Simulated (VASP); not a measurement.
# A VASP study of MoS2 (revPBE): structure first, properties next, part 2 of 6

How well does revPBE reproduce what experiment finds for MoS2? The cell is relaxed first, and properties follow on it. The start is a cell from a database of measured crystal structures.

VASP 6.6.1, plane waves and PAW; the level of theory is named at each step.

Still holding for the runs below: The bonds form layers, held to each other by dispersion, which revPBE lacks, so the spacing between them is unreliable.

So far, gap on the k-mesh (eV): step 2 (full relaxation (revPBE)) 1.62. The relaxed cell has a = 3.199, c = 14.675 Å (conventional setting).

The database entry behind the starting cell differs from later determinations by our own check (about 0.3 % long), so it need not match the best structure at ambient conditions.

## 3. Second relaxation

Level of this step: revPBE; plane waves and PAW (Mo_sv, S) (VASP).

A relaxation keeps the plane waves of the cell it began with, so it is repeated from the new cell, on a basis made for it.

INCAR reads:

```
SYSTEM = MoS2
PREC = Accurate
ENCUT = 400
EDIFF = 1E-06
NELM = 100
ISMEAR = 0
SIGMA = 0.05
LREAL = .FALSE.
ALGO = Normal
GGA = RE
LORBIT = 11
LWAVE = .FALSE.
LCHARG = .FALSE.
KPAR = 2
IBRION = 2
NSW = 60
ISIF = 3
EDIFFG = -0.01
```

POSCAR reads:

```
MoS2
1.0
    3.1988695814      0.0000000000      0.0000000000
   -1.5994347907      2.7703023209      0.0000000000
    0.0000000000      0.0000000000     14.6746461223
Mo S
2 4
Direct
    0.6666666667      0.3333333333      0.7500000000
    0.3333333333      0.6666666667      0.2500000000
    0.6666666667      0.3333333333      0.3565128654
    0.3333333333      0.6666666667      0.8565128654
    0.6666666667      0.3333333333      0.1434871346
    0.3333333333      0.6666666667      0.6434871346
```

KPOINTS reads:

```
Automatic mesh
0
Gamma
7 7 2
0 0 0
```

The projector-augmented-wave data sets are Mo_sv and S (PBE family, release 64).

On the command line:

```bash
> mpirun -np 2 vasp_std
```

What it wrote:

```text
[banner, memory and clock lines left out]
running    2 mpi-ranks, on    1 nodes
 distrk:  each k-point on    1 cores,    2 groups
 distr:  one band on    1 cores,    1 groups

 POSCAR found type information on POSCAR MoS
 POSCAR found :  2 types and       6 ions
 [... a notice as in an earlier step ...]

 LDA part: xc-table for (Slater+PW92), standard interpolation
 POSCAR, INCAR and KPOINTS ok, starting setup
 FFT: planning ... GRIDC
 FFT: planning ... GRID_SOFT
 FFT: planning ... GRID
 WAVECAR not read
 entering main loop
       N       E                     dE             d eps       ncg     rms          rms(c)
DAV:   1     0.383549591898E+03    0.38355E+03   -0.26044E+04  1152   0.126E+03
DAV:   2    -0.235403739874E+02   -0.40709E+03   -0.39870E+03  1266   0.348E+02
DAV:   3    -0.441169404749E+02   -0.20577E+02   -0.20475E+02  1283   0.701E+01
DAV:   4    -0.446348420016E+02   -0.51790E+00   -0.51667E+00  1243   0.109E+01
DAV:   5    -0.446509104609E+02   -0.16068E-01   -0.16062E-01  1308   0.184E+00    0.325E+01
DAV:   6    -0.424382384029E+02    0.22127E+01   -0.24835E+01  1115   0.258E+01    0.134E+01
DAV:   7    -0.419399341974E+02    0.49830E+00   -0.10101E+01  1133   0.161E+01    0.784E+00
DAV:   8    -0.416236779504E+02    0.31626E+00   -0.15559E+00  1314   0.685E+00    0.252E+00
DAV:   9    -0.416340363849E+02   -0.10358E-01   -0.13251E-01  1348   0.177E+00    0.114E+00
DAV:  10    -0.416268234798E+02    0.72129E-02   -0.55274E-02  1232   0.129E+00    0.297E-01
DAV:  11    -0.416273847287E+02   -0.56125E-03   -0.25678E-03  1204   0.299E-01    0.119E-01
DAV:  12    -0.416274742637E+02   -0.89535E-04   -0.84862E-04  1309   0.155E-01    0.265E-02
DAV:  13    -0.416275541532E+02   -0.79890E-04   -0.20404E-04  1188   0.769E-02    0.337E-02
DAV:  14    -0.416275672560E+02   -0.13103E-04   -0.33369E-05  1245   0.356E-02    0.463E-03
DAV:  15    -0.416275696533E+02   -0.23973E-05   -0.40637E-06  1107   0.992E-03    0.529E-03
DAV:  16    -0.416275699338E+02   -0.28044E-06   -0.13981E-06   893   0.740E-03
   1 F= -.41627570E+02 E0= -.41627570E+02  d E =-.416276E+02
 curvature:   0.00 expect dE= 0.000E+00 dE for cont linesearch  0.000E+00
 trial: gam= 0.00000 g(F)=  0.109E-04 g(S)=  0.172E-03 ort = 0.000E+00 (trialstep = 0.100E+01)
 search vector abs. value=  0.182E-03
 bond charge predicted
       N       E                     dE             d eps       ncg     rms          rms(c)
DAV:   1    -0.416296361005E+02   -0.20664E-02   -0.47674E-02  1118   0.168E+00    0.424E-01
DAV:   2    -0.416281349015E+02    0.15012E-02   -0.13219E-02  1194   0.715E-01    0.194E-01
DAV:   3    -0.416276939906E+02    0.44091E-03   -0.23530E-03  1260   0.219E-01    0.548E-02
DAV:   4    -0.416276312996E+02    0.62691E-04   -0.31038E-04  1104   0.104E-01    0.278E-02
DAV:   5    -0.416276260333E+02    0.52663E-05   -0.37981E-05  1350   0.326E-02    0.273E-02
DAV:   6    -0.416276201679E+02    0.58654E-05   -0.13103E-05  1206   0.184E-02    0.735E-03
DAV:   7    -0.416276177930E+02    0.23749E-05   -0.48216E-06  1046   0.134E-02    0.196E-03
DAV:   8    -0.416276178892E+02   -0.96251E-07   -0.19902E-07   727   0.351E-03
   2 F= -.41627618E+02 E0= -.41627618E+02  d E =-.479555E-04
[... from here on, the cycles between the ionic steps are left out ...]
   3 F= -.41627631E+02 E0= -.41627631E+02  d E =-.606787E-04
   4 F= -.41627719E+02 E0= -.41627719E+02  d E =-.884033E-04
   5 F= -.41627971E+02 E0= -.41627971E+02  d E =-.340822E-03
   6 F= -.41628419E+02 E0= -.41628419E+02  d E =-.787920E-03
   7 F= -.41629075E+02 E0= -.41629075E+02  d E =-.144474E-02
   8 F= -.41629415E+02 E0= -.41629415E+02  d E =-.178487E-02
   9 F= -.41629475E+02 E0= -.41629475E+02  d E =-.590687E-04
  10 F= -.41629612E+02 E0= -.41629612E+02  d E =-.196073E-03
  11 F= -.41629644E+02 E0= -.41629644E+02  d E =-.228762E-03
  12 F= -.41629673E+02 E0= -.41629673E+02  d E =-.291952E-04
 ZBRENT: can't locate minimum, use default step
 trial-energy change:   -0.000029  1 .order   -0.000031   -0.000033   -0.000029
 step:   0.5455(harm=  1.3272)  dis= 0.00031  next Energy=   -41.629804 (dE=-0.159E-03)
 bond charge predicted
       N       E                     dE             d eps       ncg     rms          rms(c)
DAV:   1    -0.416299166741E+02   -0.24299E-03   -0.90929E-03   992   0.652E-01    0.130E-01
DAV:   2    -0.416297669946E+02    0.14968E-03   -0.45869E-04  1041   0.130E-01    0.414E-02
DAV:   3    -0.416297306829E+02    0.36312E-04   -0.85757E-05  1185   0.525E-02    0.215E-02
DAV:   4    -0.416297268318E+02    0.38510E-05   -0.11937E-05  1088   0.184E-02    0.828E-03
DAV:   5    -0.416297267439E+02    0.87982E-07   -0.21712E-06   773   0.831E-03
  13 F= -.41629727E+02 E0= -.41629727E+02  d E =-.825029E-04
 curvature:  -0.58 expect dE=-0.171E-04 dE for cont linesearch -0.883E-05
 trial: gam=-0.18350 g(F)=  0.680E-05 g(S)=  0.227E-04 ort = 0.749E-04 (trialstep = 0.218E+00)
 search vector abs. value=  0.144E-04
 reached required accuracy - stopping structural energy minimisation
```

Run time: 5.5 min. Hardware: 2 MPI ranks of AMD EPYC 7R43, shared host; peak memory 0.41 GiB; 11 min of CPU time.

OUTCAR, selected parts (step 3):

```text
  LATTYP: Found a hexagonal cell.
 ALAT       =     3.1988695814
 C/A-ratio  =     4.5874474557

 Found     16 irreducible k-points:

   dimension x,y,z NGX =    24 NGY =   24 NGZ =   96
   dimension x,y,z NGXF=    48 NGYF=   48 NGZF=  192

   ENCUT  =  400.0 eV  29.40 Ry    5.42 a.u.   5.22  5.22 23.93*2*pi/ulx,y,z

   NELECT =      52.0000    total number of electrons

 E-fermi :   4.7881

 k-point     1 :       0.0000    0.0000    0.0000
  band No.  band energies     occupation
    ...
     22       2.8409      2.00000
     23       2.8409      2.00000
     24       2.8861      2.00000
     25       4.2534      2.00000
     26       4.5664      2.00000
     27       7.0705      0.00000
     28       7.0705      0.00000
     29       7.0719      0.00000
     30       7.0719      0.00000
     31       7.3128      0.00000

 k-point     2 :       0.1429   -0.0000    0.0000
  band No.  band energies     occupation
    ...
     22       2.4250      2.00000
     23       3.1946      2.00000
     24       3.4282      2.00000
     25       4.1090      2.00000
     26       4.2773      2.00000
     27       6.6765      0.00000
     28       6.8526      0.00000
     29       6.8669      0.00000
     30       6.9318      0.00000
     31       7.0182      0.00000

  Total       -0.0309234     -0.0309234      0.0301607      0.0000000      0.0000000      0.0000000
  in kB       -0.3700336     -0.3700336      0.3609068      0.0000000      0.0000000      0.0000000
  external PRESSURE =      -0.1263868 kB  Pullay stress =       0.0000000 kB

  energy-cutoff  :      400.00
  volume of cell :      133.89
      direct lattice vectors                 reciprocal lattice vectors
     3.200006986 -0.000000000 -0.000000000     0.312499318  0.180421565  0.000000000
    -1.600003493  2.771287342  0.000000000    -0.000000000  0.360843131 -0.000000000
    -0.000000000  0.000000000 15.098173746     0.000000000 -0.000000000  0.066233176

 POSITION                                       TOTAL-FORCE (eV/Angst)
 -----------------------------------------------------------------------------------
      1.60000      0.92376     11.32363        -0.000000      0.000000      0.000000
     -0.00000      1.84752      3.77454         0.000000     -0.000000      0.000000
      1.60000      0.92376      5.33694         0.000000     -0.000000      0.005935
     -0.00000      1.84752     12.88603        -0.000000      0.000000      0.005935
      1.60000      0.92376      2.21214         0.000000     -0.000000     -0.005935
     -0.00000      1.84752      9.76123        -0.000000      0.000000     -0.005935
 -----------------------------------------------------------------------------------
    total drift:                               -0.000000      0.000000     -0.000000

  FREE ENERGIE OF THE ION-ELECTRON SYSTEM (eV)
  ---------------------------------------------------
  free  energy   TOTEN  =       -41.6297267439 eV

  energy  without entropy=      -41.6297267439  energy(sigma->0) =      -41.62972674

 total charge
# of ion       s       p       d       tot
------------------------------------------
    1        2.285   6.213   3.908  12.406
    2        2.285   6.213   3.908  12.406
    3        1.365   2.340   0.000   3.705
    4        1.365   2.340   0.000   3.705
    5        1.365   2.340   0.000   3.705
    6        1.365   2.340   0.000   3.705
--------------------------------------------------
tot         10.031  21.786   7.816  39.633

[... 4 parts as in an earlier step ...]

[... 7 further parts left out ...]
```

CONTCAR:

```
MoS2
   1.00000000000000
     3.2000069855725424   -0.0000000000000000   -0.0000000000000000
    -1.6000034927862712    2.7712873418078066    0.0000000000000000
    -0.0000000000000000    0.0000000000000000   15.0981737457786309
  Mo              S
     2     4
Direct
     0.6666666667000030    0.3333333332999970    0.7500000000000000
     0.3333333332999970    0.6666666667000030    0.2500000000000000
     0.6666666667000030    0.3333333332999970    0.3534826124612965
     0.3333333332999970    0.6666666667000030    0.8534826124612963
     0.6666666667000030    0.3333333332999970    0.1465173875387037
     0.3333333332999970    0.6666666667000030    0.6465173875387037
```

Relaxation path:

```csv
step,energy less that of the first step (eV),largest force (eV/Å),pressure (GPa),volume (Å³)
1,0.0000,0.0075,0.09,130.04
2,0.0000,0.0376,-0.10,130.28
3,-0.0001,0.0279,-0.04,130.20
4,-0.0001,0.0267,-0.03,130.27
5,-0.0004,0.0223,-0.02,130.46
6,-0.0008,0.0131,0.00,130.84
7,-0.0015,0.0073,0.04,131.60
8,-0.0018,0.0509,0.14,133.13
9,-0.0019,0.0464,0.12,133.22
10,-0.0020,0.0327,0.05,133.46
11,-0.0021,0.0061,-0.08,133.96
12,-0.0021,0.0062,-0.07,133.94
13,-0.0022,0.0059,-0.01,133.89
```

```csv
"conventional cell, symmetrised",before,after,change
a (Å),3.199,3.200,+0.0 %
b (Å),3.199,3.200,+0.0 %
c (Å),14.675,15.098,+2.9 %
volume (Å³/atom),21.67,22.32,+3.0 %
```

The atoms that moved most (Å, as changes of fractional coordinates times the final cell):

```csv
atom,dx,dy,dz,length
S4,0.000,0.000,-0.046,0.046
S3,0.000,0.000,-0.046,0.046
S6,0.000,0.000,0.046,0.046
S5,0.000,0.000,0.046,0.046
```

The relaxed structure:

```xyz
6
Lattice="3.2000 0.0000 0.0000 -1.6000 2.7713 0.0000 0.0000 0.0000 15.0982" Properties=species:S:1:pos:R:3 pbc="T T T"
Mo    1.6000    0.9238   11.3236
Mo    0.0000    1.8475    3.7745
S     1.6000    0.9238    5.3369
S     0.0000    1.8475   12.8860
S     1.6000    0.9238    2.2121
S     0.0000    1.8475    9.7612
```

Numbers from this step:

- free energy (TOTEN): -41.63 eV
- Fermi energy: 4.788 eV
- pressure: -0.01264 GPa
- SCF cycles over all ionic steps: 106
- gap on the k-mesh: 1.656 eV
- least direct gap on the k-mesh: 2.090 eV

It ends with a largest force of 0.006 eV/Å and a pressure of -0.01 GPa.

[end of part 2 of 6]

[Lines on the potential files, build, host, timing and source positions are cut from VASP's logs without a mark.]

[Logs are printed without paths, hosts, clocks, repeated set-up lines and the standing remarks that a program may print on its own settings, such as how far it seeks lower states.]

[Hosts, paths, dates, database ids (printed as entryN), source tags and the programs' standing remarks are cut or masked in the printed files.]

[A measured line is paired with the nearest computed mode of its activity, which favours agreement.]

[In band tables of VASP the shares of atoms and orbitals are scaled to a sum of 1 inside the atoms' spheres.]
